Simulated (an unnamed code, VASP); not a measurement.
**MoS2 (zigzag MoS2 ribbon N=3 bare edges): VASP beside the unnamed code**

Wanted: the spread between two codes on one cell, functional and k mesh. The structure shown is the end of the unnamed-code relaxation below.

Main program and level: unnamed code; plane waves, with VASP 6.6.1 beside it; PBE.

## (1) Starting point

The cell holds 9 atoms: 3 Mo and 6 S. Its edges and angles: a = 13.426 Å, b = 10.120 Å, c = 3.106 Å, α = 90.0°, β = 90.0°, γ = 90.0°. Vacuum lies along a and b. The structure's axis is c.

## (2) the unnamed code: relaxation, PBE

The unnamed code runs on its default PAW (the set named soft_2) files.

This run makes the geometry at which the two programs are then compared.

input.yaml

```yaml
crystal:
  lattice:
    - [13.426, 0.0, 0.0]
    - [0.0, 10.12, 0.0]
    - [0.0, 0.0, 3.18]
  atoms:
    - { symbol: Mo, position: [0.260688217, 0.5, 0.0], spin: 0.6 }
    - { symbol: S, position: [0.534183503, 0.654150198, 0.0] }
    - { symbol: S, position: [0.534183503, 0.345849802, 0.0] }
    - { symbol: Mo, position: [0.670931146, 0.5, 0.0], spin: 0.6 }
    - { symbol: S, position: [0.329062038, 0.654150198, 0.5] }
    - { symbol: S, position: [0.329062038, 0.345849802, 0.5] }
    - { symbol: Mo, position: [0.465809682, 0.5, 0.5] }
    - { symbol: S, position: [0.739304968, 0.654150198, 0.5] }
    - { symbol: S, position: [0.739304968, 0.345849802, 0.5] }
magnetization:
  spin_polarized: true
kpoints:
  mp_grid: { grid: [1, 1, 26] }
scf:
  occupations: { method: fermi_dirac, width: 0.05 }
hamiltonian:
  xc: pbe
relax:
  cell: { fix: [a, b, alpha, beta, gamma] }
  max_steps: 60
```

Run with:

```bash
> dft run input.yaml --threads 4 --pin off --max-ram 16384MiB --backend cpu --events-out ev --progress --plain --runs-dir out
```

Numbers of over 12 decimals in the logs are rounded to 6 here.

The program printed:

```text
Engine: dft, x86_64-unknown-linux-gnu
Pseudopotentials: kind: paw
Pseudopotential: Mo, paw, valence charge 14, recommended cutoff 420 eV (normal), Mo.paw
Pseudopotential: S, paw, valence charge 6, recommended cutoff 420 eV (normal), S.paw
Functional definition: PBE
  parameter kappa = 0.804
  parameter beta = 0.066725
  exchange = pbe_x(kappa = kappa, mu = beta*pi^2/3)
  correlation = pbe_c(beta = beta)
Crystal: 9 atoms, lattice volume = 432.070 Å³
Basis set: ecut = 420 eV, 8467 PW (Γ), exchange–correlation on 180×144×48 points (8 copies of the dense FFT grid, shifted against one another)
Bands: 49, of which v1, the nominal top of the filled ones, is band 39 counted from 1 (38 counted from 0)
Symmetry: 4 space group operations
Space group: Pmm2 (ITA 25), of the structure as read, at distance tolerance 7.6e-5 Å
Magnetic group: BNS 25.57 (UNI 155), of the structure as read, at distance tolerance 7.6e-5 Å
k-points: 14 of 26
Non-local potential: Mo, projectors of the file, l = 0: 3, l = 1: 2, l = 2: 2, l = 3: 1
Non-local potential: S, projectors of the file, l = 0: 2, l = 1: 2, l = 2: 2
PAW form: soft (Blöchl's): semilocal exchange-correlation on the pseudo side does not see the compensation charge
PAW one-centre angular grid: Mo, 590 points (default); XC on 64 Gauss nodes
PAW one-centre angular grid: S, 110 points (default); XC on 64 Gauss nodes
Initial density: superposition of atomic densities (neutral atoms: chi_scale 0, normalization atom)
Starting moments: Σ|m| = 1.2 μB on 2 of 9 sites
Initial wavefunctions: pseudopotential atomic-orbital guess
Functional: x = pbe(κ = 0.804, μ = 0.219515), c = pbe(β = 0.066725)
SCF iter   1: F=—  HF=-20288.792640 eV  |F-HF|=—  |Δ(HF+E_count)|=         —  Δρ=2.81e-2 (↑2.81e-2 ↓2.61e-2)  dr2=2.61e1  dr2_m=3.55e-2  M=0.552 μB ∫|m|=0.969 μB  β_m=0.30  ethr=3.10e-3  ⟨swp⟩=9.6  Hψ=6575  notcnv=0
Mixer restart at iter 1: flushing history
preconditioner: auto → LDOS  [metal: Δε(μ)=0.035 eV  Ē_g=7.865 eV  σ=0.050 eV  W_gap=0.17  n_scr=52 (ndim 8)  ℏωp=13.1 eV  f_vac=0.520  D(μ)=2.09/eV (n_scr^D=8)]
spin=Collinear: LDOS preconditioning applied to the charge; magnetization (m = ρ↑ − ρ↓) channel mixes plain (no charge-response kernel on spin).
SCF iter   2: F=—  HF=-20284.612329 eV  |F-HF|=—  |Δ(HF+E_count)|=    4.18e0  Δρ=1.20e-2 (↑1.20e-2 ↓1.08e-2)  dr2=4.01e0  dr2_m=2.73e-2  M=0.328 μB ∫|m|=0.874 μB  β_m=0.34  ethr=3.10e-3  ⟨swp⟩=3.0  Hψ=3135  notcnv=0  defer=42
SCF iter   3: F=—  HF=-20284.062833 eV  |F-HF|=—  |Δ(HF+E_count)|=   5.49e-1  Δρ=7.23e-3 (↑7.23e-3 ↓6.58e-3)  dr2=1.01e0  dr2_m=1.57e-2  M=0.264 μB ∫|m|=0.824 μB  β_m=0.50  ethr=3.10e-3  ⟨swp⟩=2.5  Hψ=2179  notcnv=0  defer=46
SCF iter   4: F=—  HF=-20283.957188 eV  |F-HF|=—  |Δ(HF+E_count)|=   1.06e-1  Δρ=2.65e-3 (↑2.65e-3 ↓2.26e-3)  dr2=8.86e-2  dr2_m=5.26e-3  M=0.184 μB ∫|m|=0.733 μB  β_m=0.57  ethr=1.30e-3  ⟨swp⟩=2.8  Hψ=2036  notcnv=0  defer=40
SCF iter   5: F=—  HF=-20283.985252 eV  |F-HF|=—  |Δ(HF+E_count)|=         —  Δρ=1.59e-3 (↑1.26e-3 ↓1.59e-3)  dr2=1.63e-2  dr2_m=5.69e-3  M=0.070 μB ∫|m|=0.531 μB  β_m=0.57  ethr=1.14e-4  ⟨swp⟩=2.9  Hψ=2505  notcnv=0  defer=51
SCF iter   6: F=—  HF=-20283.988379 eV  |F-HF|=—  |Δ(HF+E_count)|=   3.13e-3  Δρ=9.29e-4 (↑9.29e-4 ↓7.82e-4)  dr2=6.42e-3  dr2_m=2.26e-3  M=0.024 μB ∫|m|=0.501 μB  β_m=0.64  ethr=2.09e-5  ⟨swp⟩=2.1  Hψ=2208  notcnv=0  defer=53
SCF iter   7: F=—  HF=-20283.990064 eV  |F-HF|=—  |Δ(HF+E_count)|=   1.69e-3  Δρ=7.29e-4 (↑5.52e-4 ↓7.29e-4)  dr2=5.45e-3  dr2_m=1.14e-3  M=-0.018 μB ∫|m|=0.486 μB  β_m=0.62  ethr=8.24e-6  ⟨swp⟩=2.0  Hψ=2329  notcnv=0  defer=56
SCF iter   8: F=—  HF=-20283.992439 eV  |F-HF|=—  |Δ(HF+E_count)|=         —  Δρ=5.32e-4 (↑5.32e-4 ↓5.16e-4)  dr2=2.50e-4  dr2_m=1.05e-3  M=-0.109 μB ∫|m|=0.510 μB  β_m=0.62  ethr=6.98e-6  ⟨swp⟩=2.0  Hψ=2022  notcnv=0  defer=55
SCF iter   9: F=—  HF=-20283.992849 eV  |F-HF|=—  |Δ(HF+E_count)|=   4.10e-4  Δρ=3.62e-4 (↑3.62e-4 ↓3.46e-4)  dr2=1.89e-4  dr2_m=4.78e-4  M=-0.142 μB ∫|m|=0.515 μB  β_m=0.58  ethr=3.20e-7  ⟨swp⟩=3.0  Hψ=2489  notcnv=0  defer=56
[...]
Crystal: 9 atoms, lattice volume = 421.995 Å³
Basis set: ecut = 420 eV, 8223 PW (Γ), exchange–correlation on 180×144×48 points (8 copies of the dense FFT grid, shifted against one another)
[...]
preconditioner: auto → LDOS  [metal: Δε(μ)=0.032 eV  Ē_g=7.169 eV  σ=0.050 eV  W_gap=0.16  n_scr=30 (ndim 8)  ℏωp=13.3 eV  f_vac=0.537  D(μ)=4.19/eV (n_scr^D=20)]
spin=Collinear: LDOS preconditioning applied to the charge; magnetization (m = ρ↑ − ρ↓) channel mixes plain (no charge-response kernel on spin).
[...]
iter 7 did not close the SCF: its close was put off for a magnetic moment that had not settled (scf_convergence_deferred on its scf_iter line)
SCF iter   7: F=-20284.184657 eV  HF=-20284.184657 eV  |F-HF|=1.96e-8  |Δ(HF+E_count)|=   9.59e-9  Δρ=8.73e-7 (↑8.73e-7 ↓8.55e-7)  dr2=2.74e-8  dr2_m=1.06e-9  M=-1.062 μB ∫|m|=1.234 μB  β_m=0.73  ethr=6.80e-11  ⟨swp⟩=2.4  Hψ=4782  notcnv=0
SCF iter   8: F=-20284.184657 eV  HF=-20284.184657 eV  |F-HF|=3.98e-9  |Δ(HF+E_count)|=   3.98e-9  Δρ=4.26e-7 (↑4.26e-7 ↓2.44e-7)  dr2=5.58e-9  dr2_m=1.93e-10  M=-1.062 μB ∫|m|=1.234 μB  ethr=3.51e-11  ⟨swp⟩=2.3  Hψ=4391  notcnv=0
SCF 7 converged in 8 iterations: F = -20284.184657 eV  dr2 = 5.58e-9
relax step   7: F+E_penalty+E_count = -20284.18465703 eV  Δ(F+E_penalty+E_count) = -1.533e-4 eV  max|allowed force component| = 8.230e-3 eV/Å  Δτ_max = 0.0045 Å  P = -0.009 GPa  Ω = 421.995 Å³  energy of the carried Pulay correction = +4.004e-4 eV  fix = [a, b, alpha, beta, gamma]  reactions: a -0.068, b +0.044 GPa  (8 SCF iters, dr2 threshold 8.42e-8 eV, accepted)
Initial wavefunctions: pseudopotential atomic-orbital guess (no wavefunctions were taken with the density)
iter 1 solved again at ethr=8.74e-8 eV; its pass at ethr=3.10e-3 eV (dr2=6.82e-5 eV) is discarded
SCF iter   1: F=—  HF=-20284.184153 eV  |F-HF|=—  |Δ(HF+E_count)|=         —  Δρ=1.10e-5 (↑1.10e-5 ↓1.10e-5)  dr2=3.07e-7  dr2_m=1.30e-9  M=-1.062 μB ∫|m|=1.234 μB  β_m=0.65  ethr=8.74e-8  ⟨swp⟩=4.0  Hψ=11009  notcnv=0
preconditioner: auto → LDOS  [metal: Δε(μ)=0.031 eV  Ē_g=7.168 eV  σ=0.050 eV  W_gap=0.15  n_scr=30 (ndim 8)  ℏωp=13.3 eV  f_vac=0.537  D(μ)=4.21/eV (n_scr^D=20)]
spin=Collinear: LDOS preconditioning applied to the charge; magnetization (m = ρ↑ − ρ↓) channel mixes plain (no charge-response kernel on spin).
SCF iter   2: F=—  HF=-20284.184274 eV  |F-HF|=—  |Δ(HF+E_count)|=   1.21e-4  Δρ=3.69e-6 (↑3.64e-6 ↓3.69e-6)  dr2=3.53e-8  dr2_m=4.50e-10  M=-1.062 μB ∫|m|=1.234 μB  β_m=0.58  ethr=3.94e-10  ⟨swp⟩=2.0  Hψ=2446  notcnv=0
SCF iter   3: F=—  HF=-20284.184275 eV  |F-HF|=—  |Δ(HF+E_count)|=   3.44e-8  Δρ=9.20e-7 (↑8.89e-7 ↓9.20e-7)  dr2=3.64e-9  dr2_m=9.08e-11  M=-1.062 μB ∫|m|=1.234 μB  β_m=0.58  ethr=4.53e-11  ⟨swp⟩=2.8  Hψ=2789  notcnv=0
SCF iter   4: F=—  HF=-20284.184275 eV  |F-HF|=—  |Δ(HF+E_count)|=   3.13e-9  Δρ=2.70e-7 (↑2.36e-7 ↓2.70e-7)  dr2=3.69e-10  dr2_m=4.02e-11  M=-1.062 μB ∫|m|=1.234 μB  β_m=0.62  ethr=4.67e-12  ⟨swp⟩=2.1  Hψ=2452  notcnv=0
SCF iter   5: F=—  HF=-20284.184275 eV  |F-HF|=—  |Δ(HF+E_count)|=  3.42e-10  Δρ=1.13e-7 (↑8.55e-8 ↓1.13e-7)  dr2=8.17e-11  dr2_m=1.85e-11  M=-1.062 μB ∫|m|=1.234 μB  β_m=0.62  ethr=1.00e-12  ⟨swp⟩=2.0  Hψ=1965  notcnv=0
SCF iter   6: F=-20284.184275 eV  HF=-20284.184275 eV  |F-HF|=1.82e-11  |Δ(HF+E_count)|=  4.00e-11  Δρ=5.05e-8 (↑3.07e-8 ↓5.05e-8)  dr2=3.14e-11  dr2_m=4.42e-12  M=-1.062 μB ∫|m|=1.234 μB  ethr=1.00e-12  ⟨swp⟩=3.0  Hψ=4712  notcnv=0
SCF 8 converged in 6 iterations: F = -20284.184275 eV  dr2 = 3.14e-11
relax step   8: F+E_penalty+E_count = -20284.18427451 eV  Δ(F+E_penalty+E_count) = +3.825e-4 eV  max|allowed force component| = 8.300e-3 eV/Å  Δτ_max = 0.0000 Å  P = -0.009 GPa  Ω = 421.995 Å³  fix = [a, b, alpha, beta, gamma]  reactions: a -0.067, b +0.044 GPa  stress off target by 4.02e-3 GPa on what of the cell is left free  SCF on the basis re-selected at this cell (its energy is not comparable with the rows above)  (6 SCF iters)
basis re-selected at this cell: Δ(F+E_penalty+E_count) = +3.825e-4 eV, ΔP = +0.000 GPa vs the last step (what re-selecting the basis moved, of the pressure what is left beyond the Pulay correction that the steps carried, after the strain that the cell walked since its last selection, with what the two solves' SCF thresholds leave and, on support functions, any second-order correction that the steps lacked; it is no m [...]
SCF converged after 6 iterations
Magnetization: -1.0618 μB (38.4691 up, 39.5309 down)
Absolute magnetization: 1.2341 μB (∫|ρ↑−ρ↓|, with the PAW one-centre terms)
Spin contamination: 0.0201 ħ² per cell (⟨S²⟩ above its minimum at these occupations)
Per-site moments (μB) at R_I (Å): [(-0.354489, 0.973354), (-0.00597701, 0.989462), (-0.00597701, 0.989462), (0.028774, 0.981794), (-0.000346438, 0.973354), (-0.000346438, 0.973354), (-0.070342, 0.989462), (-0.097647, 0.981794), (-0.097647, 0.981794)]
Free energy (F): -20284.184275 eV
Harris-Foulkes:  -20284.184275 eV  (|F-HF|=1.82e-11)
Internal energy: -20284.146657 eV  (E = F + TS)
E sigma→0 (E₀):  -20284.165466 eV
Entropy (-TS):   -0.037617 eV (-4.180 meV/atom)
Fermi energy:    0.810853 eV
--- Per-component energies (eV) ---
  E_band       = -1222.197331
  E_kinetic    = 1961.412211
  E_local      = -20351.035368  (includes V_loc(G=0)·N_el)
  E_nonlocal   = 599.692437
  E_hartree    = 9117.945348
  E_xc         = -1130.131319
  E_vxc        = -1207.437634  (∫ρ·V_xc dr)
  E_paw        = -13205.070605  (= ΣΔE_a)
  E_vpaw       = -460.719844  (= ΣTr[D̂ρ^β])
  E_aug_tail   = 0.000122  (compensation charges beyond the density's cutoff)
  E_ewald      = 2723.040517
  E_smearing   = -0.037617  (= −TS)
  E_closure    = 0.000000  (closes the sum)
  Σ components = -20284.184275   (vs F -20284.184275, Δ=0.00e0)
--- Forces (eV/Å), atoms counted from 1 ---
  atom   1  Mo    -0.00428369     0.00000000    -0.00000000
  atom   2  S     -0.00006734    -0.00223511    -0.00000000
  atom   3  S     -0.00006734     0.00223511    -0.00000000
  atom   4  Mo     0.00079534    -0.00000000     0.00000000
  atom   5  S      0.00230977     0.00829983     0.00000000
  atom   6  S      0.00230977    -0.00829983     0.00000000
  atom   7  Mo     0.00022923    -0.00000000     0.00000000
  atom   8  S     -0.00061282    -0.00211526    -0.00000000
  atom   9  S     -0.00061282     0.00211526    -0.00000000
  max |Σ_I F_I| component: 1.04e-7 eV/Å
--- Stress (GPa, compression-positive) ---
       -0.067102       0.000000      -0.000000
        0.000000       0.044459       0.000000
       -0.000000       0.000000      -0.004023
  P = ⅓ Tr σ = -0.0089 GPa (-0.089 kbar)
--- Relaxed structure (7 steps of the walk, 7 accepted, 1 SCFs on fresh bases) ---
  F+E_penalty+E_count = -20284.18427451 eV   max|allowed force component| = 8.300e-3 eV/Å   (the final SCF, on the basis selected at the relaxed cell)
  cell:  # Å, volume = 421.9954 Å³
    - [13.426, 0, 0]
    - [0, 10.12, 0]
    - [0, 0, 3.105851]
  atoms:
    - { symbol: Mo, position: [0.264941, 0.5, -9.966930517708489e-19] }
    - { symbol: S, position: [0.533776, 0.654227, 0] }
    - { symbol: S, position: [0.533776, 0.345773, 0] }
    - { symbol: Mo, position: [0.672153, 0.5, -2.863979049317807e-19] }
    - { symbol: S, position: [0.323095, 0.657693, 0.500000] }
    - { symbol: S, position: [0.323095, 0.342307, 0.500000] }
    - { symbol: Mo, position: [0.462876, 0.5, 0.500000] }
    - { symbol: S, position: [0.744409, 0.650257, 0.500000] }
    - { symbol: S, position: [0.744409, 0.349743, 0.500000] }
```

The job ended after 1.9 min (4 threads of Intel Xeon Platinum 8375C at 2.90GHz (Ice Lake), shared host; peak memory 1.2 GiB).

(Continued in part 2 of 2.)

[Lines on the potential files, build, host, timing and source positions are cut from VASP's logs without a mark.]

[Logs are printed without paths, hosts, clocks, repeated set-up lines and the standing remarks that a program may print on its own settings, such as how far it seeks lower states.]

[Hosts, paths, dates, database ids (printed as entryN), source tags and the programs' standing remarks are cut or masked in the printed files.]

[VASP runs that did not converge can be left out without a line of their own.]
